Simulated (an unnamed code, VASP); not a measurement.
**Sc (linear Sc chain) in two plane-wave programs**

One calculation is typed for both programs; each brings its own data sets. How far apart do they land? The structure shown is the end of the unnamed-code relaxation below.

Program: the unnamed code. Level of theory: plane waves, with VASP 6.6.1 beside it; RPBE. Results are calculated unless marked as measured.

## Step 1: Set-up

The cell holds 1 atom: 1 Sc. Cell: a = 7.500 Å, b = 7.500 Å, c = 2.996 Å, α = 90.0°, β = 90.0°, γ = 90.0°. Vacuum lies along a and b. The structure's axis is c.

## Step 2: unnamed code: relaxation, RPBE

The unnamed code runs on its default PAW (the set named soft_2) files.

This run makes the geometry at which the two programs are then compared.

input.yaml reads:

```yaml
crystal:
  lattice:
    - [7.5, 0.0, 0.0]
    - [0.0, 7.5, 0.0]
    - [0.0, 0.0, 3.162]
  atoms:
    - { symbol: Sc, position: [0.5, 0.5, 0.0], spin: 1.0 }
magnetization:
  spin_polarized: true
kpoints:
  mp_grid: { grid: [1, 1, 26] }
scf:
  occupations: { method: fermi_dirac, width: 0.05 }
hamiltonian:
  xc: rpbe
relax:
  cell: { fix: [a, b, alpha, beta, gamma] }
  max_steps: 60
```

The run is started by

```
> dft run input.yaml --threads 4 --pin off --max-ram 8192MiB --backend cpu --events-out ev --progress --plain --runs-dir out
```

Numbers of over 12 decimals in the logs are rounded to 6 here.

The program printed:

```text
Engine: dft, aarch64-unknown-linux-gnu
Pseudopotentials: kind: paw
Pseudopotential: Sc, paw, valence charge 11, recommended cutoff 420 eV (normal), Sc.paw
Functional definition: RPBE
  parameter kappa = 0.804
  parameter beta = 0.066725
  exchange = rpbe_x(kappa = kappa, mu = beta*pi^2/3)
  correlation = pbe_c(beta = beta)
Crystal: 1 atoms, lattice volume = 177.862 Å³
Basis set: ecut = 420 eV, 3507 PW (Γ), exchange–correlation on 108×108×48 points (8 copies of the dense FFT grid, shifted against one another)
Bands: 10, of which v1, the nominal top of the filled ones, is band 6 counted from 1 (5 counted from 0)
Symmetry: 16 space group operations
Space group: P4/mmm (ITA 123), of the structure as read, at distance tolerance 5.6e-5 Å
Magnetic group: BNS 123.339 (UNI 999), of the structure as read, at distance tolerance 5.6e-5 Å
k-points: 14 of 26
Non-local potential: Sc, projectors of the file, l = 0: 3, l = 1: 2, l = 2: 3, l = 3: 1
PAW form: soft (Blöchl's): semilocal exchange-correlation on the pseudo side does not see the compensation charge
PAW frozen core: Sc, regenerated for the run's functional, and the local potential with it (the file was generated under x = pbe(κ = 0.804, μ = 0.219515), c = pbe(β = 0.066725))
PAW one-centre angular grid: Sc, 590 points (default); XC on 64 Gauss nodes
Initial density: superposition of atomic densities (neutral atoms: chi_scale 0, normalization atom)
Starting moments: Σ|m| = 1 μB on 1 of 1 site
Initial wavefunctions: pseudopotential atomic-orbital guess
Functional: x = rpbe, c = pbe(β = 0.066725)
SCF iter   1: F=—  HF=-2137.339401 eV  |F-HF|=—  |Δ(HF+E_count)|=         —  Δρ=1.27e-2 (↑1.27e-2 ↓4.91e-3)  dr2=9.01e-1  dr2_m=4.32e-2  M=1.384 μB ∫|m|=1.384 μB  β_m=0.30  ethr=3.10e-3  ⟨swp⟩=4.6  Hψ=3500  notcnv=0
Mixer restart at iter 1: flushing history
automatic band count: the SCF goes on with 14 bands, as 10 were too few: the levels above may hold too much charge
preconditioner: auto → none  [insulator: Δε(μ)=0.121 eV  Ē_g=3.249 eV  σ=0.050 eV  W_gap=0.54  n_scr=12 (ndim 8)  ℏωp=4.8 eV  f_vac=0.509  D(μ)=3.88/eV (n_scr^D=20)  ε∞_Penn≈3.2]
SCF iter   2: F=—  HF=-2137.363750 eV  |F-HF|=—  |Δ(HF+E_count)|=   2.43e-2  Δρ=7.79e-3 (↑7.79e-3 ↓2.67e-3)  dr2=2.16e-1  dr2_m=2.63e-2  M=1.484 μB ∫|m|=1.484 μB  β_m=0.44  ethr=3.10e-3  ⟨swp⟩=2.0  Hψ=802  notcnv=0  defer=2
preconditioner: auto → LDOS  [metal: Δε(μ)=0.101 eV  Ē_g=3.160 eV  σ=0.050 eV  W_gap=0.46  n_scr=12 (ndim 8)  ℏωp=4.8 eV  f_vac=0.524  D(μ)=3.40/eV (n_scr^D=12)]
spin=Collinear: LDOS preconditioning applied to the charge; magnetization (m = ρ↑ − ρ↓) channel mixes plain (no charge-response kernel on spin).
SCF iter   3: F=—  HF=-2137.456416 eV  |F-HF|=—  |Δ(HF+E_count)|=         —  Δρ=2.81e-3 (↑2.81e-3 ↓2.03e-3)  dr2=2.61e-2  dr2_m=5.74e-3  M=1.558 μB ∫|m|=1.558 μB  β_m=0.44  ethr=1.97e-3  ⟨swp⟩=2.4  Hψ=684  notcnv=0  defer=2
Mixer restart at iter 3: flushing history
SCF iter   4: F=—  HF=-2137.467988 eV  |F-HF|=—  |Δ(HF+E_count)|=   1.16e-2  Δρ=2.03e-3 (↑2.03e-3 ↓1.55e-3)  dr2=1.25e-2  dr2_m=3.41e-3  M=1.601 μB ∫|m|=1.601 μB  β_m=0.62  ethr=2.37e-4  ⟨swp⟩=2.0  Hψ=637  notcnv=0  defer=4
SCF iter   5: F=—  HF=-2137.483399 eV  |F-HF|=—  |Δ(HF+E_count)|=   1.54e-2  Δρ=5.14e-4 (↑5.14e-4 ↓3.52e-4)  dr2=6.89e-4  dr2_m=1.79e-4  M=1.678 μB ∫|m|=1.678 μB  β_m=0.79  ethr=1.14e-4  ⟨swp⟩=3.2  Hψ=742  notcnv=0  defer=4
SCF iter   6: F=—  HF=-2137.484959 eV  |F-HF|=—  |Δ(HF+E_count)|=   1.56e-3  Δρ=1.54e-4 (↑1.54e-4 ↓9.23e-5)  dr2=3.27e-5  dr2_m=1.82e-5  M=1.684 μB ∫|m|=1.684 μB  β_m=0.90  ethr=6.27e-6  ⟨swp⟩=2.6  Hψ=806  notcnv=0  defer=4
SCF iter   7: F=—  HF=-2137.485184 eV  |F-HF|=—  |Δ(HF+E_count)|=   2.24e-4  Δρ=4.74e-5 (↑4.74e-5 ↓1.38e-5)  dr2=4.22e-6  dr2_m=1.16e-6  M=1.681 μB ∫|m|=1.681 μB  β_m=0.88  ethr=2.97e-7  ⟨swp⟩=2.5  Hψ=804  notcnv=0  defer=4
SCF iter   8: F=—  HF=-2137.485187 eV  |F-HF|=—  |Δ(HF+E_count)|=   3.77e-6  Δρ=1.11e-5 (↑1.11e-5 ↓5.81e-6)  dr2=3.00e-7  dr2_m=8.57e-8  M=1.681 μB ∫|m|=1.681 μB  β_m=0.94  ethr=3.83e-8  ⟨swp⟩=2.9  Hψ=674  notcnv=0  defer=4
SCF iter   9: F=—  HF=-2137.485188 eV  |F-HF|=—  |Δ(HF+E_count)|=   1.14e-6  Δρ=3.58e-6 (↑3.58e-6 ↓2.00e-6)  dr2=2.92e-8  dr2_m=7.22e-9  M=1.681 μB ∫|m|=1.681 μB  β_m=0.97  ethr=2.73e-9  ⟨swp⟩=2.2  Hψ=577  notcnv=0  defer=4
SCF iter  10: F=-2137.485188 eV  HF=-2137.485189 eV  |F-HF|=9.89e-8  |Δ(HF+E_count)|=   8.98e-8  Δρ=1.01e-6 (↑1.01e-6 ↓5.73e-7)  dr2=2.38e-9  dr2_m=5.77e-10  M=1.681 μB ∫|m|=1.681 μB  ethr=2.66e-10  ⟨swp⟩=1.8  Hψ=1179  notcnv=0
SCF 1 converged in 10 iterations: F = -2137.485188 eV  dr2 = 2.38e-9
  greatest PAW one-centre occupation: 0.998 electrons in one spin orbital (limit 2), on the Sc atom at site 0 (counted from 0), in its partial waves of l = 0
[...]
SCF iter   4: F=—  HF=-2137.515009 eV  |F-HF|=—  |Δ(HF+E_count)|=   3.89e-4  Δρ=4.96e-5 (↑4.96e-5 ↓2.01e-5)  dr2=7.93e-6  dr2_m=8.33e-7  M=1.738 μB ∫|m|=1.738 μB  β_m=0.84  ethr=6.54e-7  ⟨swp⟩=2.4  Hψ=788  notcnv=0
SCF iter   5: F=—  HF=-2137.515013 eV  |F-HF|=—  |Δ(HF+E_count)|=   4.90e-6  Δρ=8.43e-6 (↑8.43e-6 ↓7.74e-6)  dr2=5.36e-7  dr2_m=1.65e-8  M=1.739 μB ∫|m|=1.739 μB  β_m=0.88  ethr=7.21e-8  ⟨swp⟩=2.2  Hψ=483  notcnv=0
iter 6 did not close the SCF: its close was put off for a magnetic moment that had not settled (scf_convergence_deferred on its scf_iter line)
SCF iter   6: F=-2137.515014 eV  HF=-2137.515014 eV  |F-HF|=1.29e-7  |Δ(HF+E_count)|=   7.41e-7  Δρ=3.64e-6 (↑3.00e-6 ↓3.64e-6)  dr2=7.76e-8  dr2_m=5.38e-9  M=1.740 μB ∫|m|=1.740 μB  β_m=0.94  ethr=9.09e-10  ⟨swp⟩=2.6  Hψ=1164  notcnv=0
iter 7 did not close the SCF: its close was put off for a magnetic moment that had not settled (scf_convergence_deferred on its scf_iter line)
SCF iter   7: F=-2137.515014 eV  HF=-2137.515014 eV  |F-HF|=1.83e-9  |Δ(HF+E_count)|=   1.87e-7  Δρ=2.34e-6 (↑2.34e-6 ↓9.26e-7)  dr2=1.05e-8  dr2_m=2.79e-9  M=1.740 μB ∫|m|=1.740 μB  β_m=0.86  ethr=7.05e-10  ⟨swp⟩=1.5  Hψ=1129  notcnv=0
SCF iter   8: F=-2137.515014 eV  HF=-2137.515014 eV  |F-HF|=2.18e-9  |Δ(HF+E_count)|=   6.65e-9  Δρ=5.07e-7 (↑3.45e-7 ↓5.07e-7)  dr2=3.52e-10  dr2_m=2.04e-10  M=1.740 μB ∫|m|=1.740 μB  ethr=9.56e-11  ⟨swp⟩=1.5  Hψ=1084  notcnv=0
SCF 3 converged in 8 iterations: F = -2137.515014 eV  dr2 = 3.52e-10
relax step   3: F+E_penalty+E_count = -2137.51501434 eV  Δ(F+E_penalty+E_count) = -1.407e-2 eV  max|allowed force component| = 0.000e0 eV/Å  Δτ_max = 0.0000 Å  P = -0.166 GPa  Ω = 166.736 Å³  energy of the carried Pulay correction = +3.982e-4 eV  fix = [a, b, alpha, beta, gamma]  reactions: a -0.351, b -0.351 GPa  (8 SCF iters, dr2 threshold 1.00e-7 eV, accepted)
[...]
relax step   4: F+E_penalty+E_count = -2137.51611807 eV  Δ(F+E_penalty+E_count) = -1.104e-3 eV  max|allowed force component| = 0.000e0 eV/Å  Δτ_max = 0.0000 Å  P = -0.232 GPa  Ω = 168.532 Å³  energy of the carried Pulay correction = +3.300e-4 eV  fix = [a, b, alpha, beta, gamma]  reactions: a -0.350, b -0.350 GPa  (7 SCF iters, dr2 threshold 1.00e-7 eV, accepted)
[...]
relax step   5: F+E_penalty+E_count = -2137.51581085 eV  Δ(F+E_penalty+E_count) = +3.072e-4 eV  max|allowed force component| = 0.000e0 eV/Å  Δτ_max = 0.0000 Å  P = -0.233 GPa  Ω = 168.532 Å³  fix = [a, b, alpha, beta, gamma]  reactions: a -0.350, b -0.350 GPa  stress off target by 1.32e-3 GPa on what of the cell is left free  SCF on the basis re-selected at this cell (its energy is not comparable with the rows above)  (7 SCF iters)
basis re-selected at this cell: Δ(F+E_penalty+E_count) = +3.072e-4 eV, ΔP = -0.001 GPa vs the last step (what re-selecting the basis moved, of the pressure what is left beyond the Pulay correction that the steps carried, after the strain that the cell walked since its last selection, with what the two solves' SCF thresholds leave and, on support functions, any second-order correction that the steps lacked; it is no measure of the basis error at this ecutwfc). This SCF's stress stands 1.32e-3 GPa from its target on what of the cell is left free (relax.cell.stress_tol is 5.00e-2 GPa) and its largest allowed force component is 0.00e0 eV/Å (relax.f_tol is 1.00e-2 eV/Å): [rest of the remark cut]
SCF converged after 7 iterations
Magnetization: 1.7189 μB (6.3595 up, 4.6405 down)
Absolute magnetization: 1.7189 μB (∫|ρ↑−ρ↓|, with the PAW one-centre terms)
Spin contamination: 0.0123 ħ² per cell (⟨S²⟩ above its minimum at these occupations)
Per-site moments (μB) at R_I (Å): [(1.061974, 1.235900)]
Free energy (F): -2137.515811 eV
Harris-Foulkes:  -2137.515811 eV  (|F-HF|=5.91e-12)
Internal energy: -2137.495357 eV  (E = F + TS)
E sigma→0 (E₀):  -2137.505584 eV
Entropy (-TS):   -0.020454 eV (-20.454 meV/atom)
Fermi energy:    -0.887260 eV
--- Per-component energies (eV) ---
  E_band       = -289.193197
  E_kinetic    = 258.179562
  E_local      = -1855.440713  (includes V_loc(G=0)·N_el)
  E_nonlocal   = 85.889837
  E_hartree    = 732.415610
  E_xc         = -101.859986
  E_vxc        = -125.230815  (∫ρ·V_xc dr)
  E_paw        = -960.694983  (= ΣΔE_a)
  E_vpaw       = -117.422317  (= ΣTr[D̂ρ^β])
  E_aug_tail   = 0.000011  (compensation charges beyond the density's cutoff)
  E_ewald      = -295.932597
  E_core_change = -0.052098  (= ΣΔE_core)
  E_smearing   = -0.020454  (= −TS)
  E_closure    = 0.000000  (closes the sum)
  Σ components = -2137.515811   (vs F -2137.515811, Δ=0.00e0)
--- Forces (eV/Å), atoms counted from 1 ---
  atom   1  Sc     0.00000000     0.00000000     0.00000000
  max |Σ_I F_I| component: 1.01e-28 eV/Å
--- Stress (GPa, compression-positive) ---
       -0.350348       0.000000       0.000000
        0.000000      -0.350348       0.000000
        0.000000       0.000000       0.001325
  P = ⅓ Tr σ = -0.2331 GPa (-2.331 kbar)
--- Relaxed structure (4 steps of the walk, 4 accepted, 1 SCFs on fresh bases) ---
  F+E_penalty+E_count = -2137.51581085 eV   max|allowed force component| = 0.000e0 eV/Å   (the final SCF, on the basis selected at the relaxed cell)
  cell:  # Å, volume = 168.5318 Å³
    - [7.5, 0.0, 0.0]
    - [0.0, 7.5, 0.0]
    - [0.0, 0.0, 2.996121]
  atoms:
    - { symbol: Sc, position: [0.5, 0.5, 0.0] }
```

Elapsed: 12 s, on 4 threads of Arm Neoverse N1, shared host.

Reading the cycles: dr2 is the Hartree energy of the density residual (eV), the measure of convergence; HF is the Harris–Foulkes estimate of the energy, which meets the free energy F at convergence.

## Step 3: VASP: single point, RPBE

The same cell, functional, mesh and smearing now go to VASP, with its own data sets.

Lines of VASP's logs that name or quote its potential files are left out.

INCAR reads:

```
ALGO     = Normal         # electronic algorithm
EDIFF    = 1E-7           # SCF threshold, eV
ENCUT    = 520            # plane-wave cutoff, eV
GGA      = RP             # functional
ISIF     = 2              # what is computed and relaxed
ISMEAR   = -1             # smearing method
ISPIN    = 2              # spin polarisation
LASPH    = True           # aspherical terms in the spheres
LCHARG   = True           # write CHGCAR
LELF     = True           # ELF
LMAXMIX  = 4              # l up to which the mixer works
LORBIT   = 11             # projections on sites
LREAL    = False          # projectors in reciprocal space
LVHAR    = True         
LWAVE    = False          # write WAVECAR
MAGMOM   = 1              # initial moments
NBANDS   = 16             # bands
NELM     = 150            # most SCF steps
PREC     = Accurate       # precision mode
SIGMA    = 0.05           # smearing width, eV
```

POSCAR reads:

```
Sc
1.0
    7.5000000000      0.0000000000      0.0000000000
    0.0000000000      7.5000000000      0.0000000000
    0.0000000000      0.0000000000      2.9961211891
Sc
1
Direct
    0.5000000000      0.5000000000      0.0000000000
```

KPOINTS reads:

```
k-points
0
Gamma
  1 1 26
```

PAW data sets: Sc_sv (PBE family, release 64).

The run is started by

```
> mpirun -np 1 vasp_std > vasp.out
```

The program printed:

```text
[banner, memory and clock lines left out]
POSCAR found type information on POSCAR Sc
 POSCAR found :  1 types and       1 ions
|                                                                             |
|                                                                             |
|     You enforced a specific xc type in the INCAR file but a different       |
|     [... a line on the potential file left out ...]
|     I HOPE YOU KNOW WHAT YOU ARE DOING!                                     |
|                                                                             |

 LDA part: xc-table for (Slater+PW92), standard interpolation
 POSCAR, INCAR and KPOINTS ok, starting setup
 FFT: planning ... GRIDC
 FFT: planning ... GRID_SOFT
 FFT: planning ... GRID
 WAVECAR not read
 entering main loop
N       E                     dE             d eps       ncg     rms          rms(c)
DAV:   1     0.887287077316E+02    0.88729E+02   -0.52943E+03  1136   0.492E+02
DAV:   2    -0.580585960793E+00   -0.89309E+02   -0.87669E+02   912   0.163E+02
DAV:   3    -0.331856595127E+01   -0.27380E+01   -0.24355E+01  1304   0.352E+01
DAV:   4    -0.340819739038E+01   -0.89631E-01   -0.88788E-01   936   0.730E+00
DAV:   5    -0.341247221240E+01   -0.42748E-02   -0.42706E-02  1344   0.161E+00    0.420E+00
DAV:   6    -0.331957742368E+01    0.92895E-01   -0.64951E-01  1352   0.621E+00    0.246E+00
DAV:   7    -0.323808630576E+01    0.81491E-01   -0.16704E-01   968   0.309E+00    0.108E+00
DAV:   8    -0.323508381007E+01    0.30025E-02   -0.43449E-02  1136   0.170E+00    0.478E-01
DAV:   9    -0.329704328871E+01   -0.61959E-01   -0.67884E-02   912   0.894E-01    0.268E-01
DAV:  10    -0.329933312334E+01   -0.22898E-02   -0.13776E-02   920   0.301E-01    0.143E-01
DAV:  11    -0.330033922039E+01   -0.10061E-02   -0.43223E-03   896   0.258E-01    0.688E-02
DAV:  12    -0.330097843826E+01   -0.63922E-03   -0.18548E-03   920   0.176E-01    0.290E-02
DAV:  13    -0.330106146139E+01   -0.83023E-04   -0.67831E-04   936   0.125E-01    0.138E-02
DAV:  14    -0.330112284660E+01   -0.61385E-04   -0.40503E-04   904   0.852E-02    0.785E-03
[...]
DAV:  18    -0.330126102195E+01   -0.13172E-04   -0.12446E-03   896   0.133E-01    0.125E-03
DAV:  19    -0.330113343050E+01    0.12759E-03   -0.43145E-04   896   0.786E-02    0.670E-04
DAV:  20    -0.330113329491E+01    0.13560E-06   -0.44151E-05   912   0.243E-02    0.334E-04
DAV:  21    -0.330113291910E+01    0.37580E-06   -0.39725E-05   896   0.220E-02    0.210E-04
DAV:  22    -0.330113408480E+01   -0.11657E-05   -0.43895E-05   896   0.233E-02    0.154E-04
DAV:  23    -0.330113006845E+01    0.40164E-05   -0.19695E-05   896   0.153E-02    0.954E-05
DAV:  24    -0.330112978934E+01    0.27910E-06   -0.10217E-06   952   0.340E-03    0.442E-05
DAV:  25    -0.330112979350E+01   -0.41582E-08   -0.93496E-08   952   0.115E-03
   1 F= -.33011298E+01 E0= -.32904844E+01  d E =-.212909E-01  mag=     1.7201
```

Hardware: 1 MPI rank of an x86-64 processor (model not recorded), shared host.

[end of part 1 of 2]

[Lines on the potential files, build, host, timing and source positions are cut from VASP's logs without a mark.]

[Logs are printed without paths, hosts, clocks, repeated set-up lines and the standing remarks that a program may print on its own settings, such as how far it seeks lower states.]

[Hosts, paths, dates, database ids (printed as entryN), source tags and the programs' standing remarks are cut or masked in the printed files.]

[VASP runs that did not converge can be left out without a line of their own.]
